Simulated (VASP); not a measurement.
Output of a VASP run:

OUTCAR:
```
 ion  position               nearest neighbor table
   1  0.009  0.999  0.993-   4 2.64   3 2.65   2 2.67   3 2.67   4 2.68   2 2.70   2 2.72   4 2.74
                             3 2.75   2 2.75   3 2.78   4 2.78
   2  0.011  0.508  0.500-   3 2.60   4 2.63   1 2.67   4 2.68   1 2.70   3 2.71   3 2.71   1 2.72
                             4 2.74   1 2.75   4 2.80   3 2.82
   3  0.490  0.987  0.498-   2 2.60   4 2.63   1 2.65   1 2.67   4 2.69   2 2.71   2 2.71   4 2.73
                             1 2.75   1 2.78   4 2.79   2 2.82
   4  0.490  0.506  0.010-   2 2.63   3 2.63   1 2.64   1 2.68   2 2.68   3 2.69   3 2.73   2 2.74
                             1 2.74   1 2.78   3 2.79   2 2.80
  LATTYP: Found a simple cubic cell.
 ALAT       =     3.8330000000
 Subroutine PRICEL returns:
 Original cell was already a primitive cell.
 Subroutine GETGRP returns: Found  1 space group operations
The static configuration has the point symmetry C_1 .
The dynamic configuration has the point symmetry C_1 .
The overall configuration has the point symmetry C_1 .
 Subroutine INISYM returns: Found  1 space group operations
 Subroutine IBZKPT returns following result:
 Found    172 irreducible k-points:

 Following reciprocal coordinates:
            Coordinates               Weight
  0.000000  0.000000  0.000000      1.000000
  0.142857  0.000000  0.000000      2.000000
  0.000000  0.142857  0.000000      2.000000
  0.000000  0.000000  0.142857      2.000000
  0.285714  0.000000  0.000000      2.000000
  0.000000  0.285714  0.000000      2.000000
  0.000000  0.000000  0.285714      2.000000
  0.428571  0.000000  0.000000      2.000000
  0.000000  0.428571  0.000000      2.000000
  0.000000  0.000000  0.428571      2.000000
  0.142857  0.142857  0.000000      2.000000
  0.000000  0.142857  0.142857      2.000000
  0.142857  0.000000  0.142857      2.000000
 -0.142857  0.142857  0.000000      2.000000
 -0.142857  0.000000  0.142857      2.000000
  0.000000 -0.142857  0.142857      2.000000
  0.285714  0.142857  0.000000      2.000000
  0.000000  0.285714  0.142857      2.000000
  0.142857  0.000000  0.285714      2.000000
 -0.142857  0.285714  0.000000      2.000000
 -0.285714  0.000000  0.142857      2.000000
  0.000000  0.142857  0.285714      2.000000
  0.000000 -0.285714  0.142857      2.000000
 -0.142857  0.000000  0.285714      2.000000
  0.285714  0.000000  0.142857      2.000000
  0.000000 -0.142857  0.285714      2.000000
  0.285714 -0.142857  0.000000      2.000000
  0.142857  0.285714  0.000000      2.000000
  0.428571  0.142857  0.000000      2.000000
  0.000000  0.428571  0.142857      2.000000
  0.142857  0.000000  0.428571      2.000000
 -0.142857  0.428571  0.000000      2.000000
 -0.428571  0.000000  0.142857      2.000000
  0.000000  0.142857  0.428571      2.000000
  0.000000 -0.428571  0.142857      2.000000
 -0.142857  0.000000  0.428571      2.000000
  0.428571  0.000000  0.142857      2.000000
  0.000000 -0.142857  0.428571      2.000000
  0.428571 -0.142857  0.000000      2.000000
  0.142857  0.428571  0.000000      2.000000
   k-points           NKPTS =    172   k-points in BZ     NKDIM =    172   number of bands    NBANDS=     35
   number of dos      NEDOS =    301   number of ions     NIONS =      4
   total plane-waves  NPLWV =  13824
   dimension x,y,z NGX =    24 NGY =   24 NGZ =   24
   dimension x,y,z NGXF=    48 NGYF=   48 NGZF=   48
   ions per type =               1   3
   PREC   = accura    normal or accurate (medium, high low for compatibility)
   ISTART =      0    job   : 0-new  1-cont  2-samecut
   ICHARG =      2    charge: 1-file 2-atom 10-const
   ISPIN  =      2    spin polarized calculation?
   LNONCOLLINEAR =      F non collinear calculations
   LSORBIT =      F    spin-orbit coupling
   INIWAV =      1    electr: 0-lowe 1-rand  2-diag
   ENCUT  =  300.0 eV  22.05 Ry    4.70 a.u.   5.41  5.41  5.41*2*pi/ulx,y,z
   NELM   =    100;   NELMIN=  2; NELMDL= -5     # of ELM steps
   EDIFF  = 0.1E-05   stopping-criterion for ELM
   LREAL  =      F    real-space projection
...
```

### OSZICAR
```
       N       E                     dE             d eps       ncg     rms          rms(c)
DAV:   1     0.441590097623E+03    0.44159E+03   -0.20423E+04 26392   0.125E+03
DAV:   2    -0.928269419697E+01   -0.45087E+03   -0.42600E+03 24769   0.400E+02
DAV:   3    -0.350301190971E+02   -0.25747E+02   -0.24819E+02 25403   0.109E+02
DAV:   4    -0.354655059365E+02   -0.43539E+00   -0.43414E+00 25529   0.142E+01
DAV:   5    -0.354722001283E+02   -0.66942E-02   -0.66939E-02 25262   0.183E+00    0.233E+01
DAV:   6    -0.339485665683E+02    0.15236E+01   -0.24896E+01 24901   0.461E+01    0.156E+01
DAV:   7    -0.333740418448E+02    0.57452E+00   -0.17400E+01 27666   0.323E+01    0.832E+00
DAV:   8    -0.328173035023E+02    0.55674E+00   -0.12341E+00 25474   0.112E+01    0.353E+00
DAV:   9    -0.328681199548E+02   -0.50816E-01   -0.71932E-01 27275   0.792E+00    0.448E+00
DAV:  10    -0.327966947155E+02    0.71425E-01   -0.43043E-01 27538   0.512E+00    0.204E+00
DAV:  11    -0.328147492812E+02   -0.18055E-01   -0.33003E-02 24767   0.154E+00    0.149E+00
DAV:  12    -0.328273490683E+02   -0.12600E-01   -0.44875E-02 26235   0.262E+00    0.128E+00
DAV:  13    -0.328240568550E+02    0.32922E-02   -0.33038E-02 25770   0.227E+00    0.568E-01
DAV:  14    -0.328238662212E+02    0.19063E-03   -0.82083E-03 25023   0.806E-01    0.263E-01
DAV:  15    -0.328238094776E+02    0.56744E-04   -0.97995E-04 25014   0.307E-01    0.144E-01
DAV:  16    -0.328238209115E+02   -0.11434E-04   -0.81118E-05 25181   0.103E-01    0.508E-02
DAV:  17    -0.328238177885E+02    0.31230E-05   -0.43365E-05 25684   0.584E-02    0.121E-02
DAV:  18    -0.328238188102E+02   -0.10217E-05   -0.37127E-06 20601   0.190E-02    0.614E-03
DAV:  19    -0.328238193135E+02   -0.50327E-06   -0.45216E-07 12556   0.626E-03
   1 F= -.32823819E+02 E0= -.32718198E+02  d E =-.211243E+00  mag=     9.6199
```

### OUTCAR
```
------------------------ aborting loop because EDIFF is reached ----------------------------------------
  FORCE on cell =-STRESS in cart. coord.  units (eV):
  Direction    XX          YY          ZZ          XY          YZ          ZX
  --------------------------------------------------------------------------------------
  Total       -0.3115364     -0.2821244     -0.2760091     -0.0274430      0.0214261     -0.0055512
  in kB       -8.8634513     -8.0266570     -7.8526744     -0.7807740      0.6095883     -0.1579352
  external PRESSURE =      -8.2475942 kB  Pullay stress =       0.0000000 kB
  volume of cell :       56.31
      direct lattice vectors                 reciprocal lattice vectors
     3.833000000  0.000000000  0.000000000     0.260892252  0.000000000  0.000000000
     0.000000000  3.833000000  0.000000000     0.000000000  0.260892252  0.000000000
     0.000000000  0.000000000  3.833000000     0.000000000  0.000000000  0.260892252
 POSITION                                       TOTAL-FORCE (eV/Angst)
 -----------------------------------------------------------------------------------
      0.03460      3.82814      3.80533        -0.659783      0.289295      0.203705
      0.04249      1.94673      1.91497        -0.663742     -0.476257      0.050038
      1.87792      3.78390      1.90823         0.662760      0.621399      0.090615
      1.87799      1.94023      0.03747         0.660765     -0.434437     -0.344359
 -----------------------------------------------------------------------------------
    total drift:                               -0.000143      0.001503     -0.000070
  FREE ENERGIE OF THE ION-ELECTRON SYSTEM (eV)
  ---------------------------------------------------
  free  energy   TOTEN  =       -32.8238193135 eV

  energy  without entropy=      -32.6125766534  energy(sigma->0) =      -32.71819798

 total charge

# of ion       s       p       d       tot
------------------------------------------
    1        0.760   0.683   7.971   9.414
    2        0.330   6.269   4.996  11.595
    3        0.331   6.269   4.996  11.596
    4        0.331   6.269   4.995  11.594
--------------------------------------------------
tot          1.752  19.489  22.958  44.199

 magnetization (x)

# of ion       s       p       d       tot
------------------------------------------
    1       -0.053  -0.083   0.259   0.123
    2        0.002   0.005   3.065   3.073
    3        0.002   0.005   3.064   3.072
    4        0.002   0.006   3.075   3.083
--------------------------------------------------
tot         -0.046  -0.066   9.464   9.352
```
(Selected blocks of OUTCAR.)

POSCAR:
```
Mn3Pt
1
    3.8330000000     0.0000000000     0.0000000000
    0.0000000000     3.8330000000     0.0000000000
    0.0000000000     0.0000000000     3.8330000000
Pt Mn
1 3
Direct
  0.0090270000  -0.0012680000  -0.0072180000
  0.0110860000   0.5078870000   0.4996010000
  0.4899350000  -0.0128100000   0.4978420000
  0.4899520000   0.5061910000   0.0097750000
```

Problem. Write an INCAR and KPOINTS that could have produced this output.

Solution. Several could match; the one computed here: the input of the run itself, PBE GGA, plane waves, VASP's PBE PAW potentials (set 64).

**INCAR**
```
# general
SYSTEM  = Mn3Pt
PREC    = Accurate
ENCUT   = 300
LREAL   = .False.
LASPH   = .True.

# electronic loop
EDIFF   = 1E-6
NELM    = 100
ALGO    = Normal
LMAXMIX = 6

# smearing
ISMEAR  = -1
SIGMA   = 0.1

# functional
GGA     = PE

# spin
ISPIN   = 2
MAGMOM  = 0.0 3*4.0

# ions
ISIF    = 2

# output
LWAVE   = .False.
LCHARG  = .False.
LORBIT  = 11
```

File KPOINTS:
```
Automatic mesh
0
Gamma
7 7 7
0 0 0
```

POTCAR, in this order: Pt Mn_pv (PBE.64 set). Program: vasp_std.

At this cut-off the stress carries a Pulay error, which pulls relaxed volumes low. The moments were started parallel, and other spin orders were not tried in this run.

The structure comes from a measured Mn3Pt entry of the Crystallography Open Database, whose conditions weren't checked. The cell was not relaxed at this level, atoms are displaced from their ideal sites.
